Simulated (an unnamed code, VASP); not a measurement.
## Two plane-wave programs on CaBrCl

```xyz
3
Lattice="4.2049 0.0000 0.0000 -2.1025 3.6416 0.0000 0.0000 0.0000 29.2668" Properties=species:S:1:pos:R:3 pbc="T T T"
Ca    0.0000    0.0000    8.6192
Br    0.0000    2.4277    7.0133
Cl    2.1025    1.2139    9.9756
```

Alike in both runs: functional PBE; k mesh 6 × 6 × 1; occupations gaussian, width 0.02 eV; no spin polarisation.

The unnamed code relaxed the structure, and its values are those at the end. VASP's run is a single point on that final structure, the one shown.

|  | VASP | unnamed code |
| --- | --- | --- |
| version | VASP 6.6.1 | unnamed code |
| potentials or method | VASP PAW PBE potentials, release 64 (Ca_sv, Br, Cl) | scalar-relativistic, plane waves, PAW |
| plane-wave cutoff (eV) | 520 | 420 |
| valence electrons in the cell | 24 | 24 |

The unnamed code gave:

```
gap on the k mesh at the Fermi level (eV) : 5.21
least direct gap on the mesh (eV)         : 5.45
rms of the force components (eV/Å)        : 0.000
```

Task: What did VASP give for the same quantities?

Result: gap on the k mesh at the Fermi level (eV): 5.21; least direct gap on the mesh (eV): 5.45; rms of the force components (eV/Å): 0.007.

The unnamed code warned: «xc_potential_rough_in_thin_density».

How long it took:

- unnamed code: 30 s of wall time on 1 thread of an Arm Neoverse V2, started by `dft run input.yaml --threads 1 --pin off --max-ram 2048MiB --backend cpu --events-out ev --progress --plain --runs-dir out`.

Each time is that of a single run on a host shared with other jobs, which can slow it. The unnamed code's time covers its whole relaxation, of 5 steps. The unnamed code was a development build.
